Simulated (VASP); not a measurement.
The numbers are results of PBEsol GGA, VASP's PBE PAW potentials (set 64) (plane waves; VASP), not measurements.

Input for VASP

**POSCAR**
```
Be3CdTe4
1
   -0.0251647080     5.8329498815     5.8812843380
    5.8329498815    -0.0251647080     5.8812843380
    2.9038925867     2.9038925867     0.0000000000
Cd Te Be
1 4 3
Direct
  0.9966507486   0.9966507486   0.0066985028
  0.1467765702   0.1467765702   0.2064468596
  0.1346682778   0.5964257378   0.2689059844
  0.5964257378   0.1346682778   0.2689059844
  0.6248245541   0.6248245541   0.2503508920
  0.0001474514   0.5009379154   0.9989146332
  0.5009379154   0.0001474514   0.9989146332
  0.4995687448   0.4995687448   0.0008625105
```

**INCAR**
```
! general
SYSTEM =Be3CdTe4
PREC   =Accurate
ENCUT  =400   ! plane-wave cut-off (eV)
LREAL  =.FALSE.   ! projection in real space or not
LASPH  =.TRUE.
ICHARG =11   ! fixed density

! electronic loop
EDIFF  =1E-7
NELM   =100   ! most electronic steps
ALGO   =Normal
LMAXMIX=4   ! l cut-off of mixed one-centre charges

! smearing
ISMEAR =0   ! Gaussian
SIGMA  =0.05   ! width (eV)

! functional
GGA    =PS

! output
LWAVE  =.FALSE.
LCHARG =.FALSE.
LORBIT =11   ! lm-projected
```

**KPOINTS**
```
k-points along high-symmetry lines
8
Line-mode
Reciprocal
  0.000000   0.000000   0.000000 ! GAMMA
 -0.500000  -0.500000   0.000000 ! Y

 -0.500000  -0.500000   0.000000 ! Y
 -0.625000  -0.375000   0.000000 ! C_0

 -0.375000   0.375000   0.000000 ! SIGMA_0
  0.000000   0.000000   0.000000 ! GAMMA

  0.000000   0.000000   0.000000 ! GAMMA
  0.500000   0.500000   0.500000 ! Z

  0.500000   0.500000   0.500000 ! Z
  0.125000   0.875000   0.500000 ! A_0

 -0.125000   0.125000   0.500000 ! E_0
  0.000000   0.000000   0.500000 ! T

  0.000000   0.000000   0.500000 ! T
 -0.500000  -0.500000   0.000000 ! Y

  0.000000   0.000000   0.000000 ! GAMMA
 -0.500000   0.000000   0.000000 ! S

 -0.500000   0.000000   0.000000 ! S
  0.000000   0.500000   0.500000 ! R

  0.000000   0.500000   0.500000 ! R
  0.500000   0.500000   0.500000 ! Z

  0.500000   0.500000   0.500000 ! Z
  0.000000   0.000000   0.500000 ! T
```

POTCAR, in this order: Cd Te Be (PBE.64 set). Program: vasp_std. Read from the step before: CHGCAR.

What VASP printed:

File OUTCAR:
```
 ion  position               nearest neighbor table
   1  0.997  0.997  0.007-   2 2.71   2 2.71   4 2.71   3 2.71
   2  0.147  0.147  0.206-   6 2.41   7 2.41   1 2.71   1 2.71
   3  0.135  0.596  0.269-   6 2.46   6 2.46   8 2.48   1 2.71
   4  0.596  0.135  0.269-   7 2.46   7 2.46   8 2.48   1 2.71
   5  0.625  0.625  0.250-   8 2.53   8 2.53   7 2.54   6 2.54
   6  0.000  0.501  0.999-   2 2.41   3 2.46   3 2.46   5 2.54
   7  0.501  0.000  0.999-   2 2.41   4 2.46   4 2.46   5 2.54
   8  0.500  0.500  0.001-   3 2.48   4 2.48   5 2.53   5 2.53
  LATTYP: Found a base centered orthorhombic cell.
 ALAT       =     8.2846251024
 B/A-ratio  =     1.4198069956
 C/A-ratio  =     0.4957042991
 Subroutine PRICEL returns:
 Original cell was already a primitive cell.
 Subroutine GETGRP returns: Found  4 space group operations
The static configuration has the point symmetry C_2v.
The dynamic configuration has the point symmetry C_2v.
 Subroutine INISYM returns: Found  4 space group operations
   k-points           NKPTS =     88   k-points in BZ     NKDIM =     88   number of bands    NBANDS=     26
   number of dos      NEDOS =    301   number of ions     NIONS =      8
   total plane-waves  NPLWV =  81648
   dimension x,y,z NGX =    54 NGY =   54 NGZ =   28
   dimension x,y,z NGXF=   108 NGYF=  108 NGZF=   56
   ions per type =               1   4   3
   PREC   = accura    normal or accurate (medium, high low for compatibility)
   ISTART =      0    job   : 0-new  1-cont  2-samecut
   ICHARG =     11    charge: 1-file 2-atom 10-const
   ISPIN  =      1    spin polarized calculation?
   LNONCOLLINEAR =      F non collinear calculations
   LSORBIT =      F    spin-orbit coupling
   INIWAV =      1    electr: 0-lowe 1-rand  2-diag
   ENCUT  =  400.0 eV  29.40 Ry    5.42 a.u.  13.51 13.51  6.70*2*pi/ulx,y,z
   NELM   =    100;   NELMIN=  2; NELMDL= -5     # of ELM steps
   EDIFF  = 0.1E-06   stopping-criterion for ELM
   LREAL  =      F    real-space projection
   NLSPLINE    = F    spline interpolate recip. space projectors
   LMAXMIX     =    4 max onsite mixed and CHGCAR
   VOSKOWN=      0    Vosko Wilk Nusair interpolation
   EDIFFG = 0.1E-05   stopping-criterion for IOM
   NSW    =      0    number of steps for IOM
   NBLOCK =      1;   KBLOCK =      1    inner block; outer block
   IBRION =     -1    ionic relax: 0-MD 1-quasi-New 2-CG
   NFREE  =      0    steps in history (QN), initial steepest desc. (CG)
   ISIF   =      2    stress and relaxation
   ISYM   =      2    0-nonsym 1-usesym 2-fastsym
   TEIN   =    0.0    initial temperature
   TEBEG  =    0.0;   TEEND  =   0.0 temperature during run
   SMASS  =  -3.00    Nose mass-parameter (am)
   PSTRESS=    0.0 pullay stress
   NELECT =      42.0000    total number of electrons
   EFERMI =   0.00;   METHOD = LEGACY
   ISMEAR =     0;   SIGMA  =   0.05  broadening in eV -4-tet -1-fermi 0-gaus
   IALGO  =     38    algorithm
   LDIAG  =      T    sub-space diagonalisation (order eigenvalues)
   IMIX   =      4    mixing-type and parameters
     AMIX     =   0.40;   BMIX     =  1.00
     AMIX_MAG =   1.60;   BMIX_MAG =  1.00
     AMIN     =   0.10
   GGA     = PS    functional components
   VOSKOWN =     0    Vosko Wilk Nusair interpolation
   LHFCALC =     F    Hartree Fock is set to
   LHFONE  =     F    Hartree Fock one center treatment
   AEXX    =    0.0000 exact exchange contribution
   IVDW    =     0    specifies the selected vdW correction
   LEPSILON=     F    determine dielectric tensor
   LRPA    =     F    only Hartree local field effects (RPA)
  energy-cutoff  :      400.00
  volume of cell :      200.10
      direct lattice vectors                 reciprocal lattice vectors
    -0.025164708  5.832949882  5.881284338    -0.085351693  0.085351693  0.085015444
     5.832949882 -0.025164708  5.881284338     0.085351693 -0.085351693  0.085015444
     2.903892587  2.903892587  0.000000000     0.172182677  0.172182677 -0.170030888
 k-point     1 :   0.0000 0.0000 0.0000  plane waves:    3651
 k-point     2 :  -0.0714-0.0714 0.0000  plane waves:    3639
...
```

File OSZICAR:
```
       N       E                     dE             d eps       ncg     rms          rms(c)
DAV:   1     0.184830754075E+03    0.18483E+03   -0.14825E+04  4576   0.109E+03
DAV:   2    -0.146571145711E+02   -0.19949E+03   -0.19551E+03  5478   0.232E+02
DAV:   3    -0.281370931594E+02   -0.13480E+02   -0.13350E+02  5714   0.652E+01
DAV:   4    -0.284007259621E+02   -0.26363E+00   -0.26314E+00  6442   0.870E+00
DAV:   5    -0.284040531017E+02   -0.33271E-02   -0.33243E-02  5956   0.100E+00
DAV:   6    -0.284041484645E+02   -0.95363E-04   -0.95349E-04  6598   0.148E-01
DAV:   7    -0.284041512705E+02   -0.28061E-05   -0.28060E-05  5940   0.225E-02
DAV:   8    -0.284041513992E+02   -0.12867E-06   -0.12861E-06  5246   0.427E-03
DAV:   9    -0.284041514049E+02   -0.56975E-08   -0.57519E-08  4462   0.101E-03
   1 F= -.28404151E+02 E0= -.28404151E+02  d E =-.486972E-15
```

File OUTCAR:
```
 val. band max:        4.5362524528   @ k =   0.0000   0.0000   0.0000

 cond. band min:       6.0121174804   @ k =   0.0000   0.0000   0.5000



 k-point     1 :       0.0000    0.0000    0.0000
  band No.  band energies     occupation
      1      -7.8647      2.00000
      2      -6.8323      2.00000
      3      -6.7283      2.00000
      4      -6.3897      2.00000
      5      -4.0836      2.00000
      6      -3.9679      2.00000
      7      -3.8749      2.00000
      8      -3.8655      2.00000
      9      -3.7869      2.00000
     10      -1.2080      2.00000
     11      -1.0067      2.00000
     12      -0.7198      2.00000
     13       1.6602      2.00000
     14       1.6661      2.00000
     15       2.8213      2.00000
     16       2.9958      2.00000
     17       3.0838      2.00000
     18       3.3039      2.00000
     19       4.1610      2.00000
     20       4.2371      2.00000
     21       4.5363      2.00000
     22       6.1278      0.00000
     23       6.6178      0.00000
     24       6.8144      0.00000
     25       6.8769      0.00000
     26       6.9330      0.00000

 k-point     2 :      -0.0714   -0.0714    0.0000
  band No.  band energies     occupation
      1      -7.8523      2.00000
      2      -6.8333      2.00000
      3      -6.7339      2.00000
      4      -6.4068      2.00000
      5      -4.0837      2.00000
      6      -3.9699      2.00000
      7      -3.8796      2.00000
      8      -3.8655      2.00000
      9      -3.7985      2.00000
     10      -1.1719      2.00000
     11      -0.9732      2.00000
     12      -0.6643      2.00000
     13       1.6779      2.00000
     14       1.6841      2.00000
     15       2.8196      2.00000
     16       2.9013      2.00000
     17       2.9995      2.00000
     18       3.2894      2.00000
     19       4.0350      2.00000
     20       4.1934      2.00000
     21       4.4925      2.00000
     22       6.1358      0.00000
     23       6.6773      0.00000
...
```

The density is held fixed in this step, so its total energy and stress have no physical meaning. Unless said otherwise, spin-orbit coupling is left out, though it shifts the bands of the heavy elements here.

The structure was generated: Be3CdTe4 was put into an ordered model structure (Amm2), which need not be its known phase. It was relaxed first.
